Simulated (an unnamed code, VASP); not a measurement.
## SnSeS (1T-SnSSe 4 layers, AA) in two plane-wave programs

Aim: how closely do two programs agree when they are given the same cell, functional and k mesh? Of the first pair: The structure shown is the start of the unnamed-code relaxation below; VASP solves that cell, so the two are compared at the walk's first step.

Program: the unnamed code. Level of theory: plane waves, with VASP 6.6.1 beside it; PBE with D3(BJ). Results are calculated unless marked as measured.

## (1) Starting point

The cell holds 12 atoms: 4 Se, 4 Sn and 4 S. Its edges and angles: a = 3.785 Å, b = 3.785 Å, c = 65.641 Å, α = 90.0°, β = 90.0°, γ = 120.0°. Vacuum lies along c.

## (2) the unnamed code: relaxation, PBE with D3(BJ)

The unnamed code runs on its default PAW (the set named soft_2) files.

The two programs are compared at the cell with which this relaxation starts, whose forces are those of its first step.

input.yaml reads:

```yaml
crystal:
  lattice:
    - [3.785, 0.0, 0.0]
    - [-1.8925, 3.2779061533, 0.0]
    - [0.0, 0.0, 65.641484079]
  atoms:
    - { symbol: Se, position: [0.6666666667, 0.3333333333, 0.3679075868] }
    - { symbol: Sn, position: [0.0, 0.0, 0.3854794599] }
    - { symbol: S, position: [0.3333333333, 0.6666666667, 0.399105404] }
    - { symbol: Se, position: [0.6666666667, 0.3333333333, 0.4455699232] }
    - { symbol: Sn, position: [0.0, 0.0, 0.4631417963] }
    - { symbol: S, position: [0.3333333333, 0.6666666667, 0.4767677404] }
    - { symbol: Se, position: [0.6666666667, 0.3333333333, 0.5232322596] }
    - { symbol: Sn, position: [0.0, 0.0, 0.5408041327] }
    - { symbol: S, position: [0.3333333333, 0.6666666667, 0.5544300768] }
    - { symbol: Se, position: [0.6666666667, 0.3333333333, 0.600894596] }
    - { symbol: Sn, position: [0.0, 0.0, 0.6184664691] }
    - { symbol: S, position: [0.3333333333, 0.6666666667, 0.6320924132] }
  periodic: [true, true, false]
kpoints:
  mp_grid: { grid: [12, 12, 1] }
hamiltonian:
  xc: pbe
  dispersion: d3bj
scf:
  occupations: { method: fermi_dirac, width: 0.05 }
  convergence: { dr2_threshold: 1.0e-09 }
relax:
  f_tol: 0.004
  max_steps: 90
  cell: {}
output:
  write_potential: true
  write_density: true
  volumetric_format: npy
```

The run is started by

```console
$ dft run input.yaml --threads 4 --pin off --max-ram 8192MiB --backend cpu --events-out ev --progress --plain --runs-dir out
```

Numbers of over 12 decimals in the logs are rounded to 6 here.

Log:

```text
Warning: relax.cell: scf.convergence.dr2_threshold = 1e-9 eV is looser than the 1.60522929882e-10 eV advised for a relaxation that steers and ends on the stress (1e-10 eV for each atom of the cell: 12, times the square of relax.cell.stress_2d_tol = 0.05 N/m over 27.3 Å (the atoms' height at the walk's start and 5 Å past either face), 1.829e-2 GPa, over a crystal's default 0.05). What an SCF threshold leaves in a stress goes as its square root, and in the free energy as the threshold itself, and one threshold admits the most on a small cell: [figures from the program's tests cut] Set scf.convergence.dr2_threshold to 1.60522929882e-10 eV or tighter. [rest of the remark cut]
Engine: dft, x86_64-unknown-linux-gnu
Pseudopotentials: kind: paw
Pseudopotential: Se, paw, valence charge 16, recommended cutoff 420 eV (normal), Se.paw
Pseudopotential: Sn, paw, valence charge 14, recommended cutoff 420 eV (normal), Sn.paw
Pseudopotential: S, paw, valence charge 6, recommended cutoff 420 eV (normal), S.paw
Functional definition: PBE
  parameter kappa = 0.804
  parameter beta = 0.066725
  exchange = pbe_x(kappa = kappa, mu = beta*pi^2/3)
  correlation = pbe_c(beta = beta)
Crystal: 12 atoms, lattice volume = 814.406 Å³
Basis set: ecut = 420 eV, 15975 PW (Γ), exchange–correlation on 54×54×900 points (8 copies of the dense FFT grid, shifted against one another)
Bands: 87, of which v1, the nominal top of the filled ones, is band 72 counted from 1 (71 counted from 0)
Symmetry: 6 space group operations
Space group: P3m1 (ITA 156), of the structure as read, at distance tolerance 9.3e-5 Å
k-points: 19 of 144 (time reversal used)
Non-local potential: Se, projectors of the file, l = 0: 2, l = 1: 2, l = 2: 3, l = 3: 1
Non-local potential: Sn, projectors of the file, l = 0: 2, l = 1: 2, l = 2: 2, l = 3: 2
Non-local potential: S, projectors of the file, l = 0: 2, l = 1: 2, l = 2: 2
PAW form: soft (Blöchl's): semilocal exchange-correlation on the pseudo side does not see the compensation charge
PAW one-centre angular grid: Se, 590 points (default); XC on 64 Gauss nodes
PAW one-centre angular grid: Sn, 590 points (default); XC on 64 Gauss nodes
PAW one-centre angular grid: S, 110 points (default); XC on 64 Gauss nodes
Initial density: superposition of atomic densities (neutral atoms: chi_scale 0, normalization atom), corrected by the library's trained network
Initial wavefunctions: pseudopotential atomic-orbital guess
Functional: x = pbe(κ = 0.804, μ = 0.219515), c = pbe(β = 0.066725)
SCF iter   1: F=—  HF=-49578.819262 eV  |F-HF|=—  |Δ(HF+E_count)|=         —  Δρ=2.59e-3  dr2=1.01e-1  ethr=1.77e-3  ⟨swp⟩=13.2  Hψ=10488  notcnv=0  defer=54
preconditioner: auto → Resta (q_TF=auto, 2.044 Å⁻¹)  ε∞=1.6  [insulator: Δε(μ)=0.716 eV  Ē_g=16.623 eV  σ=0.050 eV  W_gap=1.00  n_scr=132 (ndim 8)  ℏωp=13.3 eV  f_vac=0.683  D(μ)=0.00/eV (n_scr^D=0)  ε∞_Penn≈1.6  vacuum switching on, ρ_ref=2.0e-2 e/Å³]
SCF iter   2: F=—  HF=-49578.790890 eV  |F-HF|=—  |Δ(HF+E_count)|=   2.84e-2  Δρ=9.87e-4  dr2=3.09e-2  ethr=6.99e-5  ⟨swp⟩=3.3  Hψ=3539  notcnv=0  defer=165
SCF iter   3: F=—  HF=-49578.789913 eV  |F-HF|=—  |Δ(HF+E_count)|=   9.77e-4  Δρ=5.90e-4  dr2=2.23e-2  ethr=2.15e-5  ⟨swp⟩=3.1  Hψ=2951  notcnv=0  defer=165
SCF iter   4: F=—  HF=-49578.787414 eV  |F-HF|=—  |Δ(HF+E_count)|=   2.50e-3  Δρ=2.78e-4  dr2=5.68e-4  ethr=1.55e-5  ⟨swp⟩=2.4  Hψ=2332  notcnv=0  defer=149
SCF iter   5: F=—  HF=-49578.787886 eV  |F-HF|=—  |Δ(HF+E_count)|=   4.72e-4  Δρ=1.38e-4  dr2=7.36e-4  ethr=3.95e-7  ⟨swp⟩=3.7  Hψ=3802  notcnv=0  defer=149
SCF iter   6: F=—  HF=-49578.787867 eV  |F-HF|=—  |Δ(HF+E_count)|=   1.92e-5  Δρ=4.87e-5  dr2=2.13e-5  ethr=3.95e-7  ⟨swp⟩=2.9  Hψ=2078  notcnv=0  defer=149
SCF iter   7: F=—  HF=-49578.787671 eV  |F-HF|=—  |Δ(HF+E_count)|=   1.96e-4  Δρ=1.88e-5  dr2=1.15e-5  ethr=1.48e-8  ⟨swp⟩=3.3  Hψ=3245  notcnv=0  defer=149
SCF iter   8: F=—  HF=-49578.787741 eV  |F-HF|=—  |Δ(HF+E_count)|=   7.06e-5  Δρ=1.06e-5  dr2=5.79e-6  ethr=7.99e-9  ⟨swp⟩=2.9  Hψ=2529  notcnv=0  defer=149
SCF iter   9: F=—  HF=-49578.787740 eV  |F-HF|=—  |Δ(HF+E_count)|=   6.58e-7  Δρ=4.46e-6  dr2=2.34e-7  ethr=4.02e-9  ⟨swp⟩=2.5  Hψ=2046  notcnv=0  defer=149
SCF iter  10: F=—  HF=-49578.787741 eV  |F-HF|=—  |Δ(HF+E_count)|=   1.31e-7  Δρ=1.67e-6  dr2=7.17e-8  ethr=1.62e-10  ⟨swp⟩=3.4  Hψ=3375  notcnv=0  defer=149
[...]
SCF converged after 4 iterations
Free energy (F): -49589.209416 eV
Harris-Foulkes:  -49589.209416 eV  (|F-HF|=2.91e-11)
Internal energy: -49589.208877 eV  (E = F + TS)
E sigma→0 (E₀):  -49589.209147 eV
Entropy (-TS):   -0.000538 eV (-0.045 meV/atom)
Fermi energy:    -5.683156 eV
--- Per-component energies (eV) ---
  E_band       = -3924.193064
  E_kinetic    = 1649.095213
  E_local      = -1346986.434505  (includes V_loc(G=0)·N_el)
  E_nonlocal   = -2391.270697
  E_hartree    = 672761.051993
  E_xc         = -2328.523939
  E_vxc        = -1119.351365  (∫ρ·V_xc dr)
  E_paw        = -26613.094768  (= ΣΔE_a)
  E_vpaw       = -598.328938  (= ΣTr[D̂ρ^β])
  E_aug_tail   = -0.002406  (compensation charges beyond the density's cutoff)
  E_ewald      = 654323.799077
  E_disp       = -3.828845  (pairwise vdW)
  E_smearing   = -0.000538  (= −TS)
  E_closure    = 0.000000  (closes the sum)
  Σ components = -49589.209416   (vs F -49589.209416, Δ=0.00e0)
--- Forces (eV/Å), atoms counted from 1 ---
  atom   1  Se     0.00000000    -0.00000000     0.00002721
  atom   2  Sn     0.00000000    -0.00000000     0.00114713
  atom   3  S      0.00000000     0.00000000    -0.00106509
  atom   4  Se     0.00000000    -0.00000000     0.00012807
  atom   5  Sn     0.00000000    -0.00000000     0.00112566
  atom   6  S     -0.00000000     0.00000000    -0.00132407
  atom   7  Se     0.00000000    -0.00000000     0.00014479
  atom   8  Sn    -0.00000000     0.00000000     0.00148422
  atom   9  S      0.00000000     0.00000000    -0.00163073
  atom  10  Se     0.00000000    -0.00000000     0.00002985
  atom  11  Sn     0.00000000    -0.00000000     0.00114569
  atom  12  S      0.00000000     0.00000000    -0.00121192
  max |Σ_I F_I| component: 8.08e-7 eV/Å
--- 2D stress c σ (N/m, compression-positive) ---
       -0.020225      -0.000000      -0.000000
       -0.000000      -0.020225      -0.000000
       -0.000000      -0.000000      -0.000000
  P = ½ c Tr σ = -0.0202 N/m
--- Band table (eV; the first three rows and the last of 19) ---
  k-point 0: bands = [... 68 lower, -6.1426, -6.1426, -5.9409, -5.9409, -4.9182, -4.4235, -3.9936, -3.6067, ... 11 higher]
  k-point 1: bands = [... 68 lower, -6.3341, -6.1923, -6.1543, -5.9446, -4.4634, -4.1008, -3.8318, -3.5510, ... 11 higher]
  k-point 2: bands = [... 68 lower, -6.3983, -6.2356, -6.2172, -5.9914, -4.1999, -3.9713, -3.7665, -3.5119, ... 11 higher]
  k-point 18: bands = [... 68 lower, -7.0202, -6.8878, -6.6093, -6.4931, -4.8087, -4.4267, -4.0408, -3.6391, ... 11 higher]
  the weakly bound empty levels are not read free of the cell's end (no_gap_told)
--- Relaxed structure (15 steps of the walk, 13 accepted, 2 SCFs on fresh bases) ---
  F+E_penalty+E_count = -49589.20941579 eV   max|allowed force component| = 1.631e-3 eV/Å   (the final SCF, on the basis selected at the relaxed cell)
  cell:  # Å, volume = 800.3163 Å³
    - [3.752117, -2.433858783767239e-18, 0]
    - [-1.876058, 3.249428, 0]
    - [0, 0, 65.641484079]
  atoms:
    - { symbol: Se, position: [0.666667, 0.333333, 0.341691] }
    - { symbol: Sn, position: [0, 0, 0.366326] }
    - { symbol: S, position: [0.333333, 0.666667, 0.388581] }
    - { symbol: Se, position: [0.666667, 0.333333, 0.431799] }
    - { symbol: Sn, position: [0, 0, 0.456384] }
    - { symbol: S, position: [0.333333, 0.666667, 0.478627] }
    - { symbol: Se, position: [0.666667, 0.333333, 0.521921] }
    - { symbol: Sn, position: [0, 0, 0.546505] }
    - { symbol: S, position: [0.333333, 0.666667, 0.568749] }
    - { symbol: Se, position: [0.666667, 0.333333, 0.611942] }
    - { symbol: Sn, position: [0, 0, 0.636557] }
    - { symbol: S, position: [0.333333, 0.666667, 0.658809] }
```

It took 25 min on 4 threads of Intel Xeon at 2.50GHz (Skylake/Cascade Lake), shared host; peak memory 2.4 GiB.

[end of part 1 of 2]

[Lines on the potential files, build, host, timing and source positions are cut from VASP's logs without a mark.]

[Logs are printed without paths, hosts, clocks, repeated set-up lines and the standing remarks that a program may print on its own settings, such as how far it seeks lower states.]

[Hosts, paths, dates, database ids (printed as entryN), source tags and the programs' standing remarks are cut or masked in the printed files.]

[VASP runs that did not converge can be left out without a line of their own.]
